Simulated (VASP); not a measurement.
# Be3NF3 (Pm-3m) in VASP: further runs

Runs on Be3NF3. Level: PBE. Tasks: single point, relaxation of cell and atoms.

Everything below comes from runs of VASP 6.6.1. Logs are shortened: lines on timing, memory, paths and dates and some standing lists are left out, and cuts for length are marked.

## Step 1: Starting point

The structure is cubic, space group Pm-3m (No. 221). Conventional cell: a = 3.679 Å, b = 3.679 Å, c = 3.679 Å, α = 90.00°, β = 90.00°, γ = 90.00°. Be (site symmetry 4/mmm) has 2 N at 1.84 Å and 4 F at 1.84 Å as nearest neighbours. Around N (site symmetry m-3m) lie 6 Be at 1.84 Å. Around F (site symmetry 4/mmm) lie 4 Be at 1.84 Å.

The cell comes from a database or a generator and needn't be the stable form of this composition.

## Step 2: Single point, PBE

INCAR reads:

```
PREC     = Accurate       # precision mode
ENCUT    = 520            # plane-wave cutoff, eV
EDIFF    = 1E-6           # SCF threshold, eV
ISMEAR   = 0              # smearing method
SIGMA    = 0.02           # smearing width, eV
LREAL    = False          # projectors in reciprocal space
LASPH    = True           # aspherical terms in the spheres
NELM     = 100            # most SCF steps
ALGO     = Normal         # electronic algorithm
ISIF     = 2              # what is computed and relaxed
LWAVE    = False          # write WAVECAR
LCHARG   = False          # write CHGCAR
GGA      = PE             # functional
NBANDS   = 25             # bands
```

KPOINTS reads:

```
Automatic mesh
0
Gamma
  6 6 6
```

POSCAR reads:

```
Be3NF3
1.0
    3.6787029529      0.0000000000      0.0000000000
    0.0000000000      3.6787029529      0.0000000000
    0.0000000000      0.0000000000      3.6787029529
Be N F
3 1 3
Direct
    0.0000000000      0.5000000000      0.5000000000
    0.5000000000      0.0000000000      0.5000000000
    0.5000000000      0.5000000000      0.0000000000
    0.5000000000      0.5000000000      0.5000000000
    0.5000000000      0.0000000000      0.0000000000
    0.0000000000      0.5000000000      0.0000000000
    0.0000000000      0.0000000000      0.5000000000
```

Potentials or basis: VASP PAW PBE potentials, release 64 (Be, N, F).

Command:

```
$ cat potpaw_PBE.64/Be/POTCAR potpaw_PBE.64/N/POTCAR potpaw_PBE.64/F/POTCAR > POTCAR
$ mpirun -np 1 vasp_std > vasp.out
```

OUTCAR:

```text
PREC = Accurate
   ENCUT = 520
   EDIFF = 1E-6
   ISMEAR = 0
   LREAL = False
   LASPH = True
   NELM = 100
   ISIF = 2
   GGA = PE

 ion  position               nearest neighbor table
   1  0.000  0.500  0.500-   4 1.84   6 1.84   7 1.84   6 1.84   7 1.84   4 1.84
   2  0.500  0.000  0.500-   4 1.84   5 1.84   7 1.84   5 1.84   4 1.84   7 1.84
   3  0.500  0.500  0.000-   4 1.84   5 1.84   6 1.84   4 1.84   5 1.84   6 1.84
   4  0.500  0.500  0.500-   1 1.84   2 1.84   3 1.84   3 1.84   2 1.84   1 1.84
   5  0.500  0.000  0.000-   2 1.84   3 1.84   2 1.84   3 1.84
   6  0.000  0.500  0.000-   1 1.84   3 1.84   1 1.84   3 1.84
   7  0.000  0.000  0.500-   1 1.84   2 1.84   1 1.84   2 1.84

  LATTYP: Found a simple cubic cell.
 ALAT       =     3.6787029529

  Lattice vectors:

 A1 = (   3.6787029529,   0.0000000000,   0.0000000000)
 A2 = (   0.0000000000,   3.6787029529,   0.0000000000)
 A3 = (   0.0000000000,   0.0000000000,   3.6787029529)

Analysis of symmetry for initial positions (statically):
=====================================================================
 Subroutine PRICEL returns:
 Original cell was already a primitive cell.

 Routine SETGRP: Setting up the symmetry group for a
 simple cubic supercell.

 Subroutine GETGRP returns: Found 48 space group operations
 (whereof 48 operations were pure point group operations)
 out of a pool of 48 trial point group operations.

The static configuration has the point symmetry O_h .

Analysis of symmetry for dynamics (positions and initial velocities):
=====================================================================
 Subroutine PRICEL returns:
 Original cell was already a primitive cell.

 Routine SETGRP: Setting up the symmetry group for a
 simple cubic supercell.

 Subroutine GETGRP returns: Found 48 space group operations
 (whereof 48 operations were pure point group operations)
 out of a pool of 48 trial point group operations.

The dynamic configuration has the point symmetry O_h .

 Subroutine INISYM returns: Found 48 space group operations
 (whereof 48 operations are pure point group operations),
 and found     1 'primitive' translations

----------------------------------------------------------------------------------------

                                     Primitive cell

  volume of cell :      49.7834

  direct lattice vectors                    reciprocal lattice vectors
     3.678702953  0.000000000  0.000000000     0.271834941  0.000000000  0.000000000
     0.000000000  3.678702953  0.000000000     0.000000000  0.271834941  0.000000000
     0.000000000  0.000000000  3.678702953     0.000000000  0.000000000  0.271834941

  length of vectors
     3.678702953  3.678702953  3.678702953     0.271834941  0.271834941  0.271834941

  position of ions in fractional coordinates (direct lattice)
     0.000000000  0.500000000  0.500000000
     0.500000000  0.000000000  0.500000000
     0.500000000  0.500000000  0.000000000
     0.500000000  0.500000000  0.500000000
     0.500000000  0.000000000  0.000000000
     0.000000000  0.500000000  0.000000000
     0.000000000  0.000000000  0.500000000

  ion indices of the primitive-cell ions
   primitive index   ion index
                 1           1
                 2           2
                 3           3
                 4           4
                 5           5
                 6           6
                 7           7

----------------------------------------------------------------------------------------

 KPOINTS: Automatic mesh

Automatic generation of k-mesh.
 Grid dimensions read from file:
 generate k-points for:    6    6    6

 Generating k-lattice:

  Cartesian coordinates                     Fractional coordinates (reciprocal lattice)
     0.045305823  0.000000000  0.000000000     0.166666667  0.000000000  0.000000000
     0.000000000  0.045305823  0.000000000     0.000000000  0.166666667  0.000000000
     0.000000000  0.000000000  0.045305823     0.000000000  0.000000000  0.166666667

  Length of vectors
     0.045305823  0.045305823  0.045305823

  Shift w.r.t. Gamma in fractional coordinates (k-lattice)
     0.000000000  0.000000000  0.000000000

 Subroutine IBZKPT returns following result:
 ===========================================

 Found     20 irreducible k-points:

 Following reciprocal coordinates:
            Coordinates               Weight
  0.000000  0.000000  0.000000      1.000000
  0.166667  0.000000  0.000000      6.000000
  0.333333  0.000000  0.000000      6.000000
  0.500000  0.000000  0.000000      3.000000
  0.166667  0.166667  0.000000     12.000000
  0.333333  0.166667  0.000000     24.000000
[... 12 lines left out ...]
  0.500000  0.500000  0.333333      6.000000
  0.500000  0.500000  0.500000      1.000000
   k-points           NKPTS =     20   k-points in BZ     NKDIM =     20   number of bands    NBANDS=     25
   number of dos      NEDOS =    301   number of ions     NIONS =      7
   total plane-waves  NPLWV =  21952
   dimension x,y,z NGX =    28 NGY =   28 NGZ =   28
   dimension x,y,z NGXF=    56 NGYF=   56 NGZF=   56
   ions per type =               3   1   3
   NGX,Y,Z   is equivalent  to a cutoff of  12.65, 12.65, 12.65 a.u.
   NGXF,Y,Z  is equivalent  to a cutoff of  25.31, 25.31, 25.31 a.u.
 SYSTEM =  unknown system
   PREC   = accura    normal or accurate (medium, high low for compatibility)
   ISTART =      0    job   : 0-new  1-cont  2-samecut
   ICHARG =      2    charge: 1-file 2-atom 10-const
   ISPIN  =      1    spin polarized calculation?
   LNONCOLLINEAR =      F non collinear calculations
   LSORBIT =      F    spin-orbit coupling
   LASPH  =      T    aspherical Exc in radial PAW
   ENCUT  =  520.0 eV  38.22 Ry    6.18 a.u.   6.84  6.84  6.84*2*pi/ulx,y,z
   NELM   =    100;   NELMIN=  2; NELMDL= -5     # of ELM steps
   EDIFF  = 0.1E-05   stopping-criterion for ELM
   LREAL  =      F    real-space projection
   EDIFFG = 0.1E-04   stopping-criterion for IOM
   NSW    =      0    number of steps for IOM
   IBRION =     -1    ionic relax: 0-MD 1-quasi-New 2-CG
   NFREE  =      0    steps in history (QN), initial steepest desc. (CG)
   ISIF   =      2    stress and relaxation
   ISYM   =      2    0-nonsym 1-usesym 2-fastsym
   POTIM  = 0.5000    time-step for ionic-motion
   TEBEG  =    0.0;   TEEND  =   0.0 temperature during run
   PSTRESS=    0.0 pullay stress
   NELECT =      32.0000    total number of electrons
   NUPDOWN=      -1.0000    fix difference up-down
   EMIN   =  10.00;   EMAX   =-10.00  energy-range for DOS
   EFERMI =   0.00;   METHOD = LEGACY
   ISMEAR =     0;   SIGMA  =   0.02  broadening in eV -4-tet -1-fermi 0-gaus
   EFERMI_NEDOS =   21; number of points for ismear=-14 and -15
   IALGO  =     38    algorithm
   IMIX   =      4    mixing-type and parameters
     AMIX     =   0.40;   BMIX     =  1.00
     AMIX_MAG =   1.60;   BMIX_MAG =  1.00
  volume/ion in A,a.u.               =       7.11        47.99
  Fermi-wavevector in a.u.,A,eV,Ry     =   1.412852  2.669904 27.159292  1.996152
  Thomas-Fermi vector in A             =   2.534558
   LORBIT       =      0    0 simple, 1 ext, 2 COOP (PROOUT), +10 PAW based schemes
   GGA     = PE    functional components
   LHFCALC =     F    Hartree Fock is set to
   AEXX    =    0.0000 exact exchange contribution
   IVDW    =     0    specifies the selected vdW correction
   LEPSILON=     F    determine dielectric tensor
   LRPA    =     F    only Hartree local field effects (RPA)
 non-spin polarized calculation
 Gauss-broadening in eV      SIGMA  =   0.02
  energy-cutoff  :      520.00
  volume of cell :       49.78
 maximum number of plane-waves:      1376
 NGX is ok and might be reduce to    28
   NGX = 13   NGY = 13   NGZ = 13

 number of electron      31.9999967 magnetization

 Free energy of the ion-electron system (eV)
  ---------------------------------------------------
  ext. energy  EPLUGINS =         0.00000000
  ---------------------------------------------------
  free energy    TOTEN  =       -39.40706244 eV

  energy without entropy =      -39.40706244  energy(sigma->0) =      -39.40706244

 E-fermi :   4.7652     XC(G=0): -11.3063

 val. band max:        4.6440103100   @ k =   0.5000   0.5000   0.5000
 cond. band min:      11.1720502159   @ k =   0.5000   0.5000   0.5000
 fundamental gap:      6.5280399060
 Fermi energy:         4.7652312360

 k-point     1 :       0.0000    0.0000    0.0000
  band No.  band energies     occupation
      1     -20.2319      2.00000
      2     -18.8710      2.00000
      3     -18.8710      2.00000
      4      -7.7461      2.00000
      5      -3.5925      2.00000
      6      -3.5925      2.00000
[... 17 lines left out ...]
     24      18.3877      0.00000
     25      18.3877      0.00000

 k-point     2 :       0.1667    0.0000    0.0000
  band No.  band energies     occupation
      1     -20.1578      2.00000
      2     -18.9587      2.00000
      3     -18.8761      2.00000
      4      -7.9510      2.00000
      5      -3.4300      2.00000
      6      -3.4300      2.00000
[... 17 lines left out ...]
     24      18.4279      0.00000
     25      18.4287      0.00000

 k-point     3 :       0.3333    0.0000    0.0000
  band No.  band energies     occupation
      1     -19.9621      2.00000
      2     -19.1821      2.00000
      3     -18.8877      2.00000
      4      -8.2814      2.00000
      5      -2.9779      2.00000
      6      -2.9779      2.00000
[... 440 lines left out ...]
 k-point    19 :       0.5000    0.5000    0.3333
  band No.  band energies     occupation
      1     -19.3575      2.00000
      2     -19.3498      2.00000
      3     -19.3498      2.00000
      4      -8.4224      2.00000
      5      -3.6100      2.00000
      6      -3.6100      2.00000
[... 17 lines left out ...]
     24      16.8386      0.00000
     25      16.9327      0.00000

 k-point    20 :       0.5000    0.5000    0.5000
  band No.  band energies     occupation
      1     -19.3510      2.00000
      2     -19.3510      2.00000
      3     -19.3510      2.00000
      4      -8.3139      2.00000
      5      -3.8165      2.00000
      6      -3.8165      2.00000
[... 17 lines left out ...]
     24      16.7968      0.00000
     25      16.7968      0.00000

------------------------ aborting loop because EDIFF is reached ----------------------------------------

  FORCE on cell =-STRESS in cart. coord.  units (eV):
  Direction    XX          YY          ZZ          XY          YZ          ZX
  --------------------------------------------------------------------------------------
  -------------------------------------------------------------------------------------
  Total       -0.0216058     -0.0216058     -0.0216058      0.0000000     -0.0000000      0.0000000
  in kB       -0.6953387     -0.6953387     -0.6953387      0.0000000     -0.0000000      0.0000000
  external PRESSURE =      -0.6953387 kB  Pullay stress =       0.0000000 kB

 VOLUME and BASIS-vectors are now :
 -----------------------------------------------------------------------------
  energy-cutoff  :      520.00
  volume of cell :       49.78
      direct lattice vectors                 reciprocal lattice vectors
     3.678702953  0.000000000  0.000000000     0.271834941  0.000000000  0.000000000
     0.000000000  3.678702953  0.000000000     0.000000000  0.271834941  0.000000000
     0.000000000  0.000000000  3.678702953     0.000000000  0.000000000  0.271834941

 POSITION                                       TOTAL-FORCE (eV/Angst)
 -----------------------------------------------------------------------------------
      0.00000      1.83935      1.83935         0.000000      0.000000      0.000000
      1.83935      0.00000      1.83935         0.000000      0.000000      0.000000
      1.83935      1.83935      0.00000         0.000000      0.000000      0.000000
      1.83935      1.83935      1.83935         0.000000      0.000000      0.000000
      1.83935      0.00000      0.00000         0.000000      0.000000      0.000000
      0.00000      1.83935      0.00000         0.000000      0.000000      0.000000
      0.00000      0.00000      1.83935         0.000000      0.000000      0.000000
 -----------------------------------------------------------------------------------
    total drift:                                0.000000      0.000000     -0.000000

  FREE ENERGIE OF THE ION-ELECTRON SYSTEM (eV)
  ---------------------------------------------------
  free  energy   TOTEN  =       -39.4070624396 eV

  energy  without entropy=      -39.4070624396  energy(sigma->0) =      -39.40706244
```

Wall time 24 s (1 thread of Intel Xeon Platinum 8488C (Sapphire Rapids), shared host); peak memory 0.16 GiB.

What came out:

```
Free energy            : -39.4071 eV
Pressure               : -0.1 GPa
Band gap on the k mesh : 6.53 eV, direct
```

Levels at points of the mesh, in eV from the valence-band top:
```
           k point  band 13  band 14  band 15  band 16  band 17  band 18  band 19  band 20
(0.00, 0.00, 0.00)    -3.84    -0.96    -0.96    -0.96     6.67     8.42     8.42    13.05
(0.50, 0.00, 0.00)    -4.03    -2.15    -1.61    -1.61     9.38    10.05    10.70    11.46
(0.50, 0.50, 0.00)    -3.41    -2.54    -0.82    -0.82     7.55    10.23    10.23    11.48
(0.50, 0.50, 0.50)    -3.36     0.00     0.00     0.00     6.53     6.53     6.53    10.73
```

A k mesh can miss the band edges. As with any semilocal functional, this PBE gap is likely too small.

(Part 1 of 2 ends here.)
